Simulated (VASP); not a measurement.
Computed with HSE06 screened hybrid, VASP's PBE PAW potentials (set 64) (plane waves; VASP).

A VASP calculation is set up with these files.

**KPOINTS**
```
Automatic mesh
0
Gamma
1 1 1
0 0 0
```

### INCAR
```
ALGO  =  Normal
PREC  =  Normal
ISIF  =  0
NELECT  =  256.0
GGA  =  PE
LCHARG  =  .FALSE.
HFSCREEN  =  0.2
SIGMA  =  0.05   ! width (eV)
EDIFF  =  1E-5   ! SCF stop (eV)
NELMIN  =  4
ISYM  =  0
LREAL  =  Auto   ! projection in real space or not
ISMEAR  =  0
NELM  =  50
LHFCALC  =  .TRUE.
SYSTEM  =  B31CN32
LASPH  =  .TRUE.
PRECFOCK  =  Fast
ENCUT  =  400   ! plane-wave cut-off (eV)
AEXX  =  0.25
LWAVE  =  .FALSE.
```

File POSCAR:
```
B31CN32
1
    7.2488848260     0.0000000000     0.0000000000
    0.0000000000     7.2488848260     0.0000000000
    0.0000000000     0.0000000000     7.2488848260
B N C
31 32 1
Direct
  0.4999073226   0.0002243277   0.0001646785
  0.7501371078   0.2499302590   0.0006326562
  0.7501476518   0.0006341972   0.2499647493
  0.9999511842   0.0002797318   0.0001611746
  0.2496624978   0.2499503158   0.9996739513
  0.4998987187   0.5002191756   0.0001892922
  0.7501605759   0.7504138753   0.9997393735
  0.2496711569   0.9997425132   0.2499382120
  0.4970905232   0.2494806516   0.2494937567
  0.7506063638   0.5029399968   0.2494624330
  0.4999374521   0.0001694485   0.5001880415
  0.7506185118   0.2494308219   0.5029718083
  0.7502045603   0.9996863157   0.7503914115
  0.9998616631   0.5001046479   0.0001649723
  0.2497091555   0.7503867495   0.0005959972
  0.9994538476   0.2499140912   0.2499470931
  0.2492014973   0.4973609082   0.2494683501
  0.5027307330   0.7508540646   0.2494680085
  0.9999494533   0.0001476437   0.5001882190
  0.2492204401   0.2494794998   0.4973690967
  0.7505797778   0.7507924443   0.4973221644
  0.2497240226   0.0006041594   0.7503603592
  0.5027218076   0.2494595383   0.7508559332
  0.7506044911   0.4973620955   0.7508373572
  0.0003555209   0.7503535088   0.2498752612
  0.9999019459   0.5001296980   0.5001302289
  0.2492793377   0.7507852578   0.5029138763
  0.0003708541   0.2498947960   0.7504016123
  0.2492452613   0.5029517774   0.7508547005
  0.4971350198   0.7508212378   0.7508696524
  0.9995065122   0.7503360440   0.7503951953
  0.6247234516   0.1262033726   0.1261810691
  0.8738847176   0.3753147033   0.1262066838
  0.8738990612   0.1261152809   0.3753639880
  0.1248698058   0.1251538785   0.1251009094
  0.3747772627   0.3750625280   0.1250307389
  0.6250441325   0.6253291159   0.1250735358
  0.8749294143   0.8752701824   0.1251299886
  0.3747866876   0.1250362855   0.3750557438
  0.6201530334   0.3798851404   0.3798900713
  0.8750108765   0.6252899470   0.3749749611
  0.6250630565   0.1250325610   0.6253285741
  0.8749959765   0.3749718175   0.6253158909
  0.8749380130   0.1251192778   0.8751881690
  0.1258823291   0.6249724611   0.1261409023
  0.3751194748   0.8741614578   0.1261636701
  0.1248051712   0.3750125314   0.3750184340
  0.3796522676   0.6204179321   0.3798778908
  0.6250877222   0.8752476324   0.3749973100
  0.1259478561   0.1261225523   0.6249844737
  0.3796682963   0.3798562674   0.6204835102
  0.6201807587   0.6204029169   0.6204568182
  0.8739448935   0.8741150677   0.6249712527
  0.3751390098   0.1261923474   0.8741448554
  0.6250671667   0.3750049878   0.8752852345
  0.8739172955   0.6249649495   0.8741813770
  0.1259413641   0.8741210597   0.3753472007
  0.1248576862   0.6252623203   0.6253109223
  0.3748165027   0.8752478615   0.6253080417
  0.1258735229   0.3753206204   0.8741230940
  0.3748103690   0.6253228645   0.8752689338
  0.6247740316   0.8741987454   0.8741653100
  0.1249264015   0.8752214267   0.8751850053
  0.4998754239   0.5001521145   0.5001838232
```

POTCAR, in this order: B N C (PBE.64 set). Program: vasp_gam. Read from the step before: WAVECAR.

What VASP printed:

OSZICAR:
```
       N       E                     dE             d eps       ncg     rms          rms(c)
DAV:   1    -0.658642151500E+03   -0.65864E+03   -0.78181E+00   330   0.841E+00    0.274E+00
DAV:   2    -0.658677365003E+03   -0.35214E-01   -0.14020E-01   363   0.935E-01    0.176E+00
DAV:   3    -0.658657572822E+03    0.19792E-01   -0.10926E-02   363   0.302E-01    0.989E-01
DAV:   4    -0.658652377453E+03    0.51954E-02   -0.74083E-03   380   0.211E-01    0.550E-01
DAV:   5    -0.658651108808E+03    0.12686E-02   -0.12995E-03   364   0.927E-02    0.309E-01
DAV:   6    -0.658650689688E+03    0.41912E-03   -0.28595E-04   372   0.499E-02    0.168E-01
DAV:   7    -0.658650569450E+03    0.12024E-03   -0.99781E-05   372   0.300E-02    0.883E-02
DAV:   8    -0.658650535964E+03    0.33485E-04   -0.19681E-05   220   0.144E-02    0.492E-02
DAV:   9    -0.658650526035E+03    0.99289E-05   -0.68207E-06   212   0.892E-03
   1 F= -.65865053E+03 E0= -.65865053E+03  d E =-.777384E-16
```

File OUTCAR:
```
------------------------ aborting loop because EDIFF is reached ----------------------------------------
  volume of cell :      380.90
      direct lattice vectors                 reciprocal lattice vectors
     7.248884826  0.000000000  0.000000000     0.137952254  0.000000000  0.000000000
     0.000000000  7.248884826  0.000000000     0.000000000  0.137952254  0.000000000
     0.000000000  0.000000000  7.248884826     0.000000000  0.000000000  0.137952254
 POSITION                                       TOTAL-FORCE (eV/Angst)
 -----------------------------------------------------------------------------------
      3.62377      0.00163      0.00119         0.006376     -0.008213      0.001102
      5.43766      1.81172      0.00459        -0.006489      0.003090      0.000822
      5.43773      0.00460      1.81197        -0.004631     -0.001339     -0.004069
      7.24853      0.00203      0.00117        -0.008590     -0.024040     -0.002194
      1.80977      1.81186      7.24652         0.008179      0.005242      0.001220
      3.62371      3.62603      0.00137         0.007348     -0.008969     -0.004554
      5.43783      5.43966      7.24700        -0.004683      0.005340     -0.005701
      1.80984      7.24702      1.81177         0.005882     -0.013136      0.002775
      3.60335      1.80846      1.80855         0.000129      0.001382     -0.004932
      5.44106      3.64575      1.80832        -0.006598      0.006342      0.002082
      3.62399      0.00123      3.62581         0.000781     -0.007211     -0.000756
      5.44115      1.80810      3.64598        -0.006181      0.002009      0.005167
      5.43815      7.24661      5.43950        -0.011067     -0.003158     -0.000131
      7.24788      3.62520      0.00120         0.005113      0.008751     -0.000202
      1.81011      5.43947      0.00432         0.001650      0.000978      0.000368
      7.24493      1.81160      1.81184        -0.004769      0.003082      0.003335
      1.80643      3.60531      1.80837         0.003035     -0.004086     -0.003582
      3.64424      5.44285      1.80836         0.004875      0.003792      0.000973
      7.24852      0.00107      3.62581        -0.003660     -0.009513     -0.003095
      1.80657      1.80845      3.60537         0.003661     -0.004861     -0.001117
      5.44087      5.44241      3.60503         0.005973      0.010085      0.002939
      1.81022      0.00438      5.43928         0.006805     -0.005226     -0.000268
      3.64417      1.80830      5.44287         0.012205      0.003115      0.003986
      5.44105      3.60532      5.44273        -0.002638     -0.012313      0.005917
      0.00258      5.43923      1.81132         0.001591      0.014181      0.010057
      7.24817      3.62538      3.62539         0.000350      0.003388      0.009283
      1.80700      5.44236      3.64556        -0.004893      0.011895      0.015665
      0.00269      1.81146      5.43957        -0.002327      0.005114     -0.005626
      1.80675      3.64584      5.44286        -0.001267      0.003219      0.001609
      3.60367      5.44262      5.44297        -0.000208      0.012018     -0.001139
      7.24531      5.43910      5.43953        -0.000232      0.005004     -0.003898
      4.52855      0.91483      0.91467         0.003306     -0.012102     -0.004380
      6.33469      2.72061      0.91486         0.011546     -0.003565     -0.014864
      6.33479      0.91420      2.72097         0.016057      0.002832     -0.003647
      0.90517      0.90723      0.90684        -0.000098     -0.004335      0.001310
      2.71672      2.71879      0.90633        -0.013966     -0.012817      0.016956
      4.53087      4.53294      0.90664         0.011580     -0.001091      0.006727
      6.34226      6.34473      0.90705         0.018377     -0.005390     -0.009023
      2.71679      0.90637      2.71874        -0.010501      0.018778     -0.013194
      4.49542      2.75374      2.75378        -0.063053      0.066407      0.071439
      6.34285      4.53265      2.71815        -0.008852     -0.001926      0.001719
      4.53101      0.90635      4.53293         0.009489      0.011910     -0.002028
      6.34275      2.71813      4.53284        -0.002347      0.002660     -0.003799
      6.34232      0.90698      6.34414         0.014952     -0.001599      0.008640
      0.91251      4.53035      0.91438        -0.001093      0.000010     -0.008771
      2.71920      6.33670      0.91455        -0.010425      0.011329     -0.007338
      0.90470      2.71842      2.71847         0.011825     -0.008152     -0.004960
      2.75206      4.49734      2.75369         0.064796     -0.069171      0.071635
      4.53119      6.34457      2.71831        -0.003796     -0.008344      0.002990
      0.91298      0.91425      4.53044        -0.012079      0.001594      0.001852
      2.75217      2.75353      4.49781         0.059525      0.074255     -0.079221
      4.49562      4.49723      4.49762        -0.067427     -0.065514     -0.076420
      6.33513      6.33636      4.53034         0.005227      0.005975      0.004842
      2.71934      0.91475      6.33658        -0.016853     -0.011641      0.009222
      4.53104      2.71837      6.34484         0.003003      0.003089     -0.012609
      6.33493      4.53030      6.33684         0.006903      0.003582      0.003884
      0.91293      6.33640      2.72085        -0.010406      0.010640     -0.010567
      0.90508      4.53245      4.53281         0.004433      0.004131     -0.002965
      2.71700      6.34457      4.53279        -0.007681     -0.014887     -0.000634
      0.91244      2.72066      6.33642         0.000920     -0.001491      0.015734
      2.71696      4.53289      6.34472        -0.013466     -0.002512     -0.010345
      4.52891      6.33697      6.33672        -0.001997     -0.002405      0.008116
      0.90558      6.34438      6.34412        -0.012009      0.002366      0.008542
      3.62354      3.62555      3.62577         0.008393      0.001423      0.005123
 -----------------------------------------------------------------------------------
    total drift:                                0.026753     -0.029386     -0.027908
  FREE ENERGIE OF THE ION-ELECTRON SYSTEM (eV)
  ---------------------------------------------------
  free  energy   TOTEN  =      -658.6505260354 eV

  energy  without entropy=     -658.6505260354  energy(sigma->0) =     -658.65052604

  exchange ACFDT corr.  =         0.00000000  see jH, gK, PRB 81, 115126
```
(Selected blocks of OUTCAR.)

**OUTCAR**
```
 val. band max:        6.4604628801   @ k =   0.0000   0.0000   0.0000

 cond. band min:      12.2512897051   @ k =   0.0000   0.0000   0.0000


 Fermi energy:         6.7545098355

 k-point     1 :       0.0000    0.0000    0.0000
  band No.  band energies     occupation
      1     -15.9898      2.00000
      2     -14.5122      2.00000
      3     -13.4581      2.00000
      4     -13.4570      2.00000
      5     -13.4569      2.00000
      6     -13.3565      2.00000
      7     -13.3560      2.00000
      8     -12.2671      2.00000
      9     -11.8537      2.00000
     10     -11.8526      2.00000
     11     -11.8511      2.00000
     12     -11.5899      2.00000
     13     -11.5889      2.00000
     14     -11.5874      2.00000
     15     -11.5784      2.00000
     16     -11.5775      2.00000
     17     -11.5774      2.00000
     18     -11.5349      2.00000
     19     -11.5342      2.00000
     20     -11.0242      2.00000
     21     -11.0240      2.00000
     22     -11.0216      2.00000
     23     -11.0208      2.00000
     24      -9.7254      2.00000
     25      -9.7244      2.00000
     26      -9.7237      2.00000
     27      -9.2702      2.00000
     28      -9.2689      2.00000
     29      -9.2666      2.00000
     30      -9.2154      2.00000
     31      -9.2150      2.00000
     32      -9.2147      2.00000
     33      -5.8450      2.00000
     34      -5.1169      2.00000
     35      -5.1162      2.00000
     36      -5.1154      2.00000
     37      -4.1122      2.00000
     38      -3.2263      2.00000
     39      -3.2261      2.00000
     40      -2.6338      2.00000
     41      -2.2414      2.00000
     42      -2.2407      2.00000
     43      -2.2404      2.00000
     44      -1.8071      2.00000
     45      -1.8063      2.00000
     46      -1.8059      2.00000
     47      -1.7649      2.00000
     48      -1.7648      2.00000
     49      -1.7637      2.00000
     50      -1.7583      2.00000
     51      -1.7581      2.00000
...
```

The cell is charged, with a uniform compensating background. The supercell is sampled at Γ alone, which is coarse: total energies, pressure and levels can be off, energies of defects by several tenths of an eV.

The cell is a supercell with a defect, built from BN (zinc blende): C_B, charge +1. The cell's shape comes from a PBE relaxation. The run is not spin-polarised, so no state with unpaired spins was tried.
